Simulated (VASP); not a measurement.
# LiMg in VASP: further runs, part 2 of 2

VASP 6.6.1. The steps go on from the part before.

**4. Single point, r2SCAN**

This run uses another cell than the first one, of 11.67 Å³/atom.

POSCAR reads:

```
LiMg
1.0
    2.8569871147      0.0000000000      0.0000000000
    0.0000000000      2.8569871147      0.0000000000
    0.0000000000      0.0000000000      2.8584760688
Li Mg
1 1
Direct
    0.0000000000      0.0000000000      0.0000000000
    0.5000000000      0.5000000000      0.5000000000
```

INCAR.step1 reads:

```
SYSTEM = LiMg
PREC = Accurate
ENCUT = 520
ISMEAR = -1
SIGMA = 0.05
LREAL = .False.
LASPH = .True.
NELM = 100
NBANDS = 10
GGA = PE
ALGO = Normal
EDIFF = 1E-4
LWAVE = .True.
LCHARG = .False.
```

INCAR.step2 reads:

```
SYSTEM = LiMg
PREC = Accurate
ENCUT = 520
EDIFF = 1E-7
ISMEAR = -1
SIGMA = 0.05
LREAL = .False.
LASPH = .True.
NELM = 100
ALGO = Normal
ISIF = 2
LWAVE = .False.
LCHARG = .False.
METAGGA = R2SCAN
LMIXTAU = .True.
NBANDS = 10
ISTART = 1
```

KPOINTS reads:

```
regular mesh
0
Gamma
  13 13 10
  0 0 0
```

Potentials or basis: VASP PAW PBE potentials, release 64 (Li_sv, Mg).

Started as:

```sh
> cat potpaw_PBE.64/Li_sv/POTCAR potpaw_PBE.64/Mg/POTCAR > POTCAR
> cp INCAR.step1 INCAR
> mpirun -np 1 vasp_std > vasp.out
> cp INCAR.step2 INCAR
> mpirun -np 1 vasp_std > vasp.out
```

OUTCAR:

```text
SYSTEM = LiMg
   PREC = Accurate
   ENCUT = 520
   EDIFF = 1E-7
   ISMEAR = -1
   LREAL = .False.
   LASPH = .True.
   NELM = 100
   ISIF = 2
   METAGGA = R2SCAN
   ISTART = 1

 ion  position               nearest neighbor table
   1  0.000  0.000  0.000-   2 2.47   2 2.47   2 2.47   2 2.47   2 2.47   2 2.47   2 2.47   2 2.47

   2  0.500  0.500  0.500-   1 2.47   1 2.47   1 2.47   1 2.47   1 2.47   1 2.47   1 2.47   1 2.47

  LATTYP: Found a simple tetragonal cell.
 ALAT       =     2.8569871147
[... 503 lines left out ...]
------------------------ aborting loop because EDIFF is reached ----------------------------------------

  FORCE on cell =-STRESS in cart. coord.  units (eV):
  Direction    XX          YY          ZZ          XY          YZ          ZX
  --------------------------------------------------------------------------------------
  -------------------------------------------------------------------------------------
  Total        5.9144387      5.9144387      5.9130311      0.0000000      0.0000000      0.0000000
  in kB      406.1374088    406.1374088    406.0407478      0.0000000      0.0000000      0.0000000
  external PRESSURE =     406.1051885 kB  Pullay stress =       0.0000000 kB

 VOLUME and BASIS-vectors are now :
 -----------------------------------------------------------------------------
  energy-cutoff  :      520.00
  volume of cell :       23.33
      direct lattice vectors                 reciprocal lattice vectors
     2.856987115  0.000000000  0.000000000     0.350019079  0.000000000  0.000000000
     0.000000000  2.856987115  0.000000000     0.000000000  0.350019079  0.000000000
     0.000000000  0.000000000  2.858476069     0.000000000  0.000000000  0.349836758

 POSITION                                       TOTAL-FORCE (eV/Angst)
 -----------------------------------------------------------------------------------
      0.00000      0.00000      0.00000         0.000000      0.000000      0.000000
      1.42849      1.42849      1.42924         0.000000      0.000000      0.000000
 -----------------------------------------------------------------------------------
    total drift:                               -0.000000      0.000000      0.000000

  FREE ENERGIE OF THE ION-ELECTRON SYSTEM (eV)
  ---------------------------------------------------
  free  energy   TOTEN  =        -5.2780802923 eV

  energy  without entropy=       -5.2762282661  energy(sigma->0) =       -5.27715428
```

OUTCAR.step1:

```text
SYSTEM = LiMg
   PREC = Accurate
   ENCUT = 520
   ISMEAR = -1
   LREAL = .False.
   LASPH = .True.
[... 535 lines left out ...]
      0.00000      0.00000      0.00000         0.000000      0.000000      0.000000
      1.42849      1.42849      1.42924         0.000000      0.000000      0.000000
 -----------------------------------------------------------------------------------
    total drift:                               -0.000000      0.000000      0.000000

  FREE ENERGIE OF THE ION-ELECTRON SYSTEM (eV)
  ---------------------------------------------------
  free  energy   TOTEN  =        -2.1922685913 eV

  energy  without entropy=       -2.1901297238  energy(sigma->0) =       -2.19119916
```

Run time: 4.3 min. Hardware: 1 thread of AMD EPYC 7R43 (Zen 3), shared host; peak memory 0.14 GiB.

What came out:

```yaml
Free_energy: -5.2781 eV
Band_gap_on_the_k_mesh: zero (an odd number of electrons rules out a gap without spin polarisation)
```

Levels at points of the mesh, in eV from the Fermi level:
```tsv
k point	band 1	band 2	band 3	band 4	band 5	band 6	band 7
(0.00, 0.00, 0.00)	-47.29	-7.43	7.61	7.62	8.06	8.08	8.08
(0.00, 0.00, 0.50)	-47.27	-4.46	-2.45	10.83	10.83	11.33	13.92
```

Caveat: the cutoff is under 1.25 times the usual one of these potentials, so pressure, stress and relaxed cells hold a basis-set (Pulay) error; the PAW data sets were made with another functional, which shifts forces and pressure a little.

**5. Single point, r2SCAN**

This run uses another cell than the first one, of 13.86 Å³/atom.

POSCAR reads:

```
LiMg
1.0
    3.0263248253      0.0000000000      0.0000000000
    0.0000000000      3.0263248253      0.0000000000
    0.0000000000      0.0000000000      3.0263734707
Li Mg
1 1
Direct
    0.0000000000      0.0000000000      0.0000000000
    0.5000000000      0.5000000000      0.5000000000
```

INCAR.step1 is that of step 4.

INCAR.step2 is that of step 4.

KPOINTS is that of step 4.

Started as:

```sh
> cat potpaw_PBE.64/Li_sv/POTCAR potpaw_PBE.64/Mg/POTCAR > POTCAR
> cp INCAR.step1 INCAR
> mpirun -np 1 vasp_std > vasp.out
> cp INCAR.step2 INCAR
> mpirun -np 1 vasp_std > vasp.out
```

Run time: 3.6 min. Hardware: 1 thread of AMD EPYC 7R43 (Zen 3), shared host; peak memory 0.14 GiB.

The run converged. Its results:

```yaml
Free_energy: -6.0703 eV
Band_gap_on_the_k_mesh: zero (an odd number of electrons rules out a gap without spin polarisation)
```

Levels at points of the mesh, in eV from the Fermi level:
```
           k point  band 1  band 2  band 3  band 4  band 5  band 6  band 7  band 8
(0.00, 0.00, 0.00)  -47.33   -6.97    7.14    7.14    7.16    7.17    7.17   19.03
(0.00, 0.00, 0.50)  -47.32   -4.12   -2.41    9.91    9.91   10.46   12.41   12.41
```

Caveat: the cutoff is under 1.25 times the usual one of these potentials, so pressure, stress and relaxed cells hold a basis-set (Pulay) error; the PAW data sets were made with another functional, which shifts forces and pressure a little.

**6. Overview**

| cell | k mesh | gap on the mesh (eV) |
| --- | --- | --- |
| a = 3.432 Å, 2 atoms | 12 × 12 × 12 | none |
| a = 2.748, b = 2.748, c = 2.750 Å, 2 atoms | 13 × 13 × 10 | none |
| a = 2.857, b = 2.857, c = 2.858 Å, 2 atoms | 13 × 13 × 10 | none |
| a = 3.026 Å, 2 atoms | 13 × 13 × 10 | none |

Alike in all rows: task single point; level r2SCAN; potentials or basis VASP PAW PBE potentials, release 64 (Li_sv, Mg); no spin polarisation; cutoff (eV) 520; smearing fermi-dirac 0.05 eV.

Caveats: the cutoff is under 1.25 times the usual one of these potentials, so pressure, stress and relaxed cells hold a basis-set (Pulay) error; the PAW data sets were made with another functional, which shifts forces and pressure a little.

Absolute energies hang on the potentials; compare differences alone.
